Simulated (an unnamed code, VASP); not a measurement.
# Ga27CN26 (C_N): VASP beside the unnamed code, part 2 of 2

Aim: how closely do two programs agree when they are given the same cell, functional and k mesh? Of the first pair: The structure shown is the start of the unnamed-code relaxation below; VASP solves that cell, so the two are compared at the walk's first step.

VASP 6.6.1 and the unnamed code.

So far: Set-up; the unnamed code: relaxation, r2SCAN.

## (3) VASP: single point, r2SCAN, start cell, pair 1

Level of this step: r2SCAN, spin-polarised from a ferromagnetic start; plane waves and PAW (Ga_d, N, C) (VASP).

The same cell, functional and mesh now go to VASP, with its own data sets.

Lines of VASP's logs that name or quote its potential files are left out.

The input, INCAR:

```
SYSTEM = Ga27CN26
PREC = Accurate
ENCUT = 580
EDIFF = 1E-06
NELM = 200
ISMEAR = 0
SIGMA = 0.01
LREAL = Auto
ALGO = Normal
METAGGA = R2SCAN
LASPH = .TRUE.
NELECT = 484
NBANDS = 280
ISPIN = 2
MAGMOM = 0 0 0 0 0 0 0 0 0 0 0 0 0 0.02 0.01 0 0.01 0 0 0 0 0 0.01 0 0 0 0 0.02 0.02 0 0.02 0.07 0.07 0 0.07 0 0.02 0.07 0.07 0.07 0.07 0.07 0.07 0.02 0 0.07 0 0.08 0.07 0.02 0 0.02 0.02 0.49
LORBIT = 11
LWAVE = .FALSE.
LCHARG = .FALSE.
ISIF = 2
ISYM = 0
NUPDOWN = 2
GGA_COMPAT = .FALSE.
LMIXTAU = .TRUE.
```

The input, POSCAR:

```
Ga27CN26
1.0
    0.0000000000      6.7472908298      6.7472908298
    6.7472908298      0.0000000000      6.7472908298
    6.7472908298      6.7472908298      0.0000000000
Ga N C
27 26 1
Direct
    0.0042571160      0.9949931015      0.9979831905
    0.0044367437      0.0027434715      0.3307244428
    0.0015219442      0.0048174891      0.6613411386
    0.0035852908      0.3279833426      0.9984450055
    0.0018051690      0.3347253078      0.3270121380
    0.9988812547      0.3364826798      0.6610861474
    0.0062468035      0.6636883029      0.9992819340
    0.0019512276      0.6715344891      0.3284813944
    0.9991896748      0.6638977944      0.6639738249
    0.3336525069      0.0015264645      0.0041159483
    0.3372729229      0.0004977553      0.3272871373
    0.3357557214      0.9943896742      0.6657618018
    0.3285492735      0.3308983644      0.0034676881
    0.3336411690      0.3367407834      0.3357363803
    0.3364963149      0.3337008226      0.6605115464
    0.3316346600      0.6614089436      0.0037855935
    0.3291781185      0.6726167012      0.3329990594
    0.3271118817      0.6677282948      0.6683061563
    0.6608324900      0.0029503693      0.0034436043
    0.6704459040      0.0016133142      0.3272100693
    0.6705001480      0.9954801859      0.6638829736
    0.6692231169      0.3299162666      0.0046924019
    0.6652452241      0.3395241228      0.3322124474
    0.6667064772      0.3274633561      0.6708971963
    0.6625840078      0.6708356160      0.9967271309
    0.6724000216      0.6623140476      0.3316073898
    0.6642430441      0.6725743879      0.6629159929
    0.0841801568      0.0881015825      0.0833272219
    0.0864154243      0.0855856098      0.4103860453
    0.0834270397      0.0801085226      0.7560155074
    0.0863314647      0.4187546634      0.0770066851
    0.0791690344      0.4145906217      0.4224128724
    0.0878009434      0.4177917584      0.7441995057
    0.0780789673      0.7493015534      0.0884428306
    0.0801543188      0.7556189037      0.4177115780
    0.0862743306      0.7443274829      0.7536412952
    0.4123748435      0.0892011350      0.0831864246
    0.4166693079      0.0866196544      0.4194213754
    0.4210896746      0.0835610194      0.7511735640
    0.4205513845      0.4109804320      0.0825213429
    0.4170474596      0.4182814364      0.7540107027
    0.4188117233      0.7547512963      0.0812921088
    0.4113322028      0.7534486253      0.4150812631
    0.4220618426      0.7514484151      0.7461972704
    0.7450317656      0.0861081899      0.0876021228
    0.7555004117      0.0819318470      0.4119438557
    0.7470750301      0.0789502800      0.7531829631
    0.7535694145      0.4202812761      0.0810264466
    0.7484465436      0.4225299564      0.4124098946
    0.7507883724      0.4223617407      0.7474062742
    0.7562590125      0.7470241949      0.0808276260
    0.7532057871      0.7449732977      0.4205530148
    0.7488772350      0.7488401830      0.7561263667
    0.4217850648      0.4183322716      0.4120644226
```

The input, KPOINTS:

```
Points of the shifted mesh
8
Reciprocal
 0.2500000000  0.2500000000  0.2500000000 1
 0.2500000000  0.2500000000  0.7500000000 1
 0.2500000000  0.7500000000  0.2500000000 1
 0.2500000000  0.7500000000  0.7500000000 1
 0.7500000000  0.2500000000  0.2500000000 1
 0.7500000000  0.2500000000  0.7500000000 1
 0.7500000000  0.7500000000  0.2500000000 1
 0.7500000000  0.7500000000  0.7500000000 1
```

Potentials, in the order of the species: Ga_d, N and C (PBE family, release 64).

Started as:

```
> export OMP_NUM_THREADS=3
> mpirun -np 1 vasp_std
```

Numbers of over 12 decimals in the logs are rounded to 6 here.

What it wrote:

```text
[banner, memory and clock lines left out]
running    1 mpi-ranks, on    1 nodes
[...]
Offloading initialized ...    1 GPUs detected
[...]
|                                                                             |
|               ----> ADVICE to this user running VASP <----                  |
|                                                                             |
|     You enforced a specific xc type in the INCAR file but a different       |
|     [... a line on the potential file left out ...]
|     I HOPE YOU KNOW WHAT YOU ARE DOING!                                     |
|                                                                             |

 LDA part: xc-table for (None), standard interpolation
 POSCAR, INCAR and KPOINTS ok, starting setup
[...]
entering main loop
       N       E                     dE             d eps       ncg     rms          rms(c)
DAV:   1     0.963257016728E+04    0.96326E+04   -0.18781E+05  9168   0.354E+03
DAV:   2     0.195060970835E+04   -0.76820E+04   -0.73322E+04  8960   0.103E+03
DAV:   3    -0.327799613552E+03   -0.22784E+04   -0.21508E+04 10488   0.357E+02
DAV:   4    -0.673301661997E+03   -0.34550E+03   -0.33449E+03  9656   0.136E+02
DAV:   5    -0.719998084998E+03   -0.46696E+02   -0.46045E+02 15176   0.490E+01BRMIX: very serious problems
 the old and the new charge density differ
 old charge density:   485.00000 new  484.00000
    0.364E+01
DAV:   6    -0.587593627230E+03    0.13240E+03   -0.14554E+02 13824   0.637E+01    0.118E+01
DAV:   7    -0.591138114404E+03   -0.35445E+01   -0.42539E+01 10256   0.214E+01    0.924E+00
DAV:   8    -0.591776277673E+03   -0.63816E+00   -0.63104E+00 11216   0.223E+01    0.565E+00
DAV:   9    -0.591926349830E+03   -0.15007E+00   -0.17356E+00 11728   0.991E+00    0.221E+00
[...]
DAV:  20    -0.591998350420E+03   -0.12420E-05   -0.14397E-05 10768   0.341E-02    0.253E-03
DAV:  21    -0.591998353502E+03   -0.30815E-05   -0.42673E-06  8008   0.126E-02    0.213E-03
DAV:  22    -0.591998353709E+03   -0.20672E-06   -0.26007E-06  6672   0.843E-03
   1 F= -.59199835E+03 E0= -.59199835E+03  d E =-.104950E-12  mag=     2.0000
```

Parts of OUTCAR (step 3):

```text
  FREE ENERGIE OF THE ION-ELECTRON SYSTEM (eV)
  ---------------------------------------------------
  free  energy   TOTEN  =      -591.9983537085 eV

  energy  without entropy=     -591.9983537085  energy(sigma->0) =     -591.99835371

 magnetization (x)
# of ion       s       p       d       tot
------------------------------------------
    1       -0.001  -0.000   0.001  -0.000
    2       -0.004   0.003   0.008   0.008
    3       -0.001  -0.000   0.002   0.000
    4       -0.004   0.002   0.008   0.006
    5       -0.003   0.003   0.006   0.006
    6       -0.003  -0.003   0.006  -0.000
    7       -0.001  -0.000   0.002   0.000
    8       -0.002  -0.003   0.003  -0.001
    9       -0.002  -0.003   0.004  -0.002
   10       -0.004   0.004   0.008   0.008
   11       -0.003   0.006   0.008   0.011
   12       -0.003  -0.003   0.005  -0.001
   13       -0.003   0.004   0.008   0.009
[...]
--------------------------------------------------
tot         -0.035   1.443   0.219   1.627

[... 1 further part left out ...]
```

The run ends at a pressure of -0.23 GPa, with forces up to 1.8 eV/Å.

## (4) Comparison

Known differences besides the potentials themselves: VASP starts from the moments at which the unnamed code ended; VASP keeps PBE cores, the unnamed code makes them for the functional; fixed occupations in the unnamed code, narrow Gaussian smearing in VASP; the cutoff is 500 eV in the unnamed code and 580 eV in VASP (PREC = Accurate, projectors in real space). Total energies have different zeros and are not compared.

Forces on 9 of the 54 atoms, those with the largest forces and the largest differences (eV/Å; atoms numbered as in POSCAR):

| atom | unnamed code x, y, z | VASP x, y, z |
| --- | --- | --- |
| Ga4 | 0.613, -0.785, 0.837 | 0.614, -0.823, 0.857 |
| Ga6 | 0.600, 1.046, -0.670 | 0.609, 1.085, -0.693 |
| Ga8 | 0.499, 0.800, -1.080 | 0.518, 0.832, -1.087 |
| Ga17 | -0.218, -0.087, 0.155 | -0.237, -0.069, 0.127 |
| Ga23 | -1.179, 0.739, 0.349 | -1.176, 0.729, 0.327 |
| N32 | -0.901, -0.886, 1.219 | -0.915, -0.905, 1.243 |
| N44 | 0.359, -0.137, -1.414 | 0.362, -0.135, -1.448 |
| N45 | -1.366, 0.026, 0.482 | -1.397, 0.024, 0.495 |
| N49 | -0.417, 1.398, -0.634 | -0.420, 1.431, -0.650 |

The forces differ by 14 meV/Å r.m.s., which is 2.2 % of the r.m.s. force of 0.635 eV/Å (both taken over all components). Moments aren't recorded for both runs of this pair, so they may hold unlike magnetic states. The cell carries a charge of +1 e against a uniform background, so its pressure also hangs on how the neutralising background is counted, and in a defect's cell a gap may be the spacing between its levels.

## (5) the unnamed code: relaxation, r2SCAN

This run makes the geometry at which the two programs are then compared.

The structure compared here is the end of the unnamed-code relaxation.

This is the run of step 2 again, met here at its other cell.

## (6) VASP: single point, r2SCAN, relaxed atoms in a fixed cell, pair 2

The same cell, functional and mesh now go to VASP, with its own data sets.

INCAR is that of step 3.

The input, POSCAR:

```
Ga27CN26
1.0
    0.0000000000      6.7472908300      6.7472908300
    6.7472908300      0.0000000000      6.7472908300
    6.7472908300      6.7472908300      0.0000000000
Ga N C
27 26 1
Direct
    0.0005808271      0.0003275467      0.9992118562
    0.0015198417      0.0012768261      0.3319723875
    0.0005374812      0.0002987845      0.6667020186
    0.0015256307      0.3330954126      0.0000932455
    0.0013663640      0.3332000617      0.3320415874
    0.0003100667      0.3331121896      0.6666850678
    0.0005110907      0.6678592367      0.9991238684
    0.0001456257      0.6678371754      0.3319726765
    0.0002959341      0.6677324343      0.6665809800
    0.3333807381      0.0012796633      0.0000561305
    0.3334002253      0.0011992377      0.3320316381
    0.3333755760      0.0000948677      0.6666183934
    0.3334512851      0.3332311260      0.9999354096
    0.3318363627      0.3319251551      0.3304649237
    0.3321222644      0.3317165769      0.6716770261
    0.3333538373      0.6678927288      0.9987440218
    0.3318854095      0.6728642811      0.3305059412
    0.3333934446      0.6676131243      0.6664173442
    0.6681546065      0.0003044853      0.9990562254
    0.6679995617      0.0000355247      0.3320056121
    0.6680226189      0.9999862692      0.6666000539
    0.6680319629      0.3331584016      0.9988647951
    0.6730660567      0.3316500949      0.3307272040
    0.6679272040      0.3331345612      0.6664454295
    0.6680060583      0.6676568232      0.9989233026
    0.6677725868      0.6676219149      0.3319595317
    0.6674014197      0.6671163578      0.6660341636
    0.0841110097      0.0838417390      0.0826693182
    0.0841076679      0.0838723038      0.4160403800
    0.0841131308      0.0838817711      0.7493315155
    0.0841498656      0.4171934305      0.0826823696
    0.0827323596      0.4175119794      0.4163445227
    0.0825323186      0.4174249035      0.7503625024
    0.0840899583      0.7505058095      0.0826877928
    0.0824009472      0.7515199338      0.4162764875
    0.0840803264      0.7504689623      0.7492796191
    0.4174804708      0.0838833776      0.0826731412
    0.4177220838      0.0826461382      0.4163308099
    0.4177009080      0.0822363740      0.7503477840
    0.4177664402      0.4175944223      0.0813110670
    0.4175960440      0.4173094439      0.7501005183
    0.4176778958      0.7515414912      0.0810006010
    0.4174946364      0.7513099442      0.4160934988
    0.4175411352      0.7504215984      0.7491125735
    0.7507427676      0.0838672917      0.0827008983
    0.7518120963      0.0821565255      0.4162989217
    0.7507017937      0.0838638194      0.7492622939
    0.7518261984      0.4174014220      0.0810706125
    0.7516228250      0.4172657378      0.4161045511
    0.7506345584      0.4172790965      0.7492219220
    0.7506570687      0.7504732670      0.0826936172
    0.7504694712      0.7504042132      0.4161493990
    0.7506988369      0.7503812145      0.7492933878
    0.4178203171      0.4173740084      0.4161695418
```

KPOINTS is that of step 3.

What it wrote:

```text
[banner, memory and clock lines left out]
running    1 mpi-ranks, on    1 nodes
[...]
Offloading initialized ...    1 GPUs detected
[...]
[... a notice as in an earlier step ...]

 LDA part: xc-table for (None), standard interpolation
 POSCAR, INCAR and KPOINTS ok, starting setup
[...]
entering main loop
       N       E                     dE             d eps       ncg     rms          rms(c)
DAV:   1     0.961659206548E+04    0.96166E+04   -0.18774E+05  9192   0.354E+03
DAV:   2     0.195611380296E+04   -0.76605E+04   -0.73069E+04  8960   0.104E+03
DAV:   3    -0.327232928151E+03   -0.22833E+04   -0.21551E+04 10504   0.357E+02
DAV:   4    -0.675004441006E+03   -0.34777E+03   -0.33612E+03  9688   0.137E+02
DAV:   5    -0.721203665604E+03   -0.46199E+02   -0.45667E+02 14992   0.488E+01BRMIX: very serious problems
 the old and the new charge density differ
 old charge density:   485.00000 new  484.00000
    0.364E+01
DAV:   6    -0.589045327967E+03    0.13216E+03   -0.14692E+02 13880   0.625E+01    0.117E+01
DAV:   7    -0.592577795796E+03   -0.35325E+01   -0.41518E+01 10208   0.185E+01    0.926E+00
DAV:   8    -0.593148263483E+03   -0.57047E+00   -0.50395E+00 11712   0.173E+01    0.551E+00
DAV:   9    -0.593268988358E+03   -0.12072E+00   -0.13228E+00 10840   0.618E+00    0.202E+00
[...]
DAV:  19    -0.593333712613E+03    0.45948E-05   -0.70817E-06  8264   0.189E-02    0.251E-03
DAV:  20    -0.593333710792E+03    0.18216E-05   -0.34061E-06  6648   0.122E-02    0.111E-03
DAV:  21    -0.593333711032E+03   -0.23964E-06   -0.14506E-06  5688   0.753E-03
   1 F= -.59333371E+03 E0= -.59333371E+03  d E =-.514977E-43  mag=     2.0000
```

From OUTCAR (step 6):

```text
  FREE ENERGIE OF THE ION-ELECTRON SYSTEM (eV)
  ---------------------------------------------------
  free  energy   TOTEN  =      -593.3337110316 eV

  energy  without entropy=     -593.3337110316  energy(sigma->0) =     -593.33371103

 magnetization (x)
# of ion       s       p       d       tot
------------------------------------------
    1       -0.000  -0.000   0.001   0.000
    2       -0.004   0.004   0.008   0.008
    3       -0.000  -0.000   0.001   0.000
    4       -0.004   0.004   0.008   0.008
    5       -0.003   0.006   0.008   0.010
    6       -0.002  -0.003   0.003  -0.002
    7       -0.000  -0.000   0.001   0.000
    8       -0.002  -0.003   0.003  -0.002
    9       -0.002  -0.003   0.003  -0.002
   10       -0.004   0.004   0.008   0.008
   11       -0.003   0.006   0.008   0.010
   12       -0.002  -0.003   0.003  -0.002
   13       -0.003   0.006   0.008   0.010
[...]
--------------------------------------------------
tot         -0.029   1.403   0.200   1.574

[... 1 part as in an earlier step ...]
```

The run ends at a pressure of -0.83 GPa, with forces up to 0.040 eV/Å.

## (7) Differences

What differs besides the data sets and the points named for the pairs above, as far as they apply: site moments are counted in spheres of each program's own size. Total energies have different zeros and are not compared.

Both answers:

```csv
quantity,unnamed code,VASP,difference
"total moment, fixed by the input (μB)",2.00,2.00,0.00
moment on C54 (μB),0.49,0.41,+0.08
moment on N48 (μB),0.07,0.07,0.00
moment on N33 (μB),0.07,0.07,+0.01
moment on N35 (μB),0.07,0.07,+0.01
moment on N46 (μB),0.07,0.07,+0.01
moment on N39 (μB),0.07,0.07,+0.01
moment on N42 (μB),0.07,0.07,+0.01
moment on N43 (μB),0.07,0.07,0.00
```

The largest component of a force difference here is 24 meV/Å. The cell carries a charge of +1 e against a uniform background, so its pressure also hangs on how the neutralising background is counted, and in a defect's cell a gap may be the spacing between its levels.

## (8) Results

```yaml
r_m_s_force_difference_single_point_r2scan_start_cell_pair_1: 2.2 % of the r.m.s. force
difference_in_moment_on_c54_single_point_r2scan_relaxed_atoms_in_a_fixed_cell_pair_2: 0.083 μB
r_m_s_force_difference_single_point_r2scan_relaxed_atoms_in_a_fixed_cell_pair_2: 6.0 meV/Å
```

What this shows: The r.m.s. force difference is 2.2 % of the r.m.s. force (single point, r2SCAN, start cell, pair 1), within the 3 % picked in this series as the mark of a large difference. How closely two codes agree says nothing of how well the functional describes the real material.

[Lines on the potential files, build, host, timing and source positions are cut from VASP's logs without a mark.]

[Logs are printed without paths, hosts, clocks, repeated set-up lines and the standing remarks that a program may print on its own settings, such as how far it seeks lower states.]

[Hosts, paths, dates, database ids (printed as entryN), source tags and the programs' standing remarks are cut or masked in the printed files.]

[VASP runs that did not converge can be left out without a line of their own.]
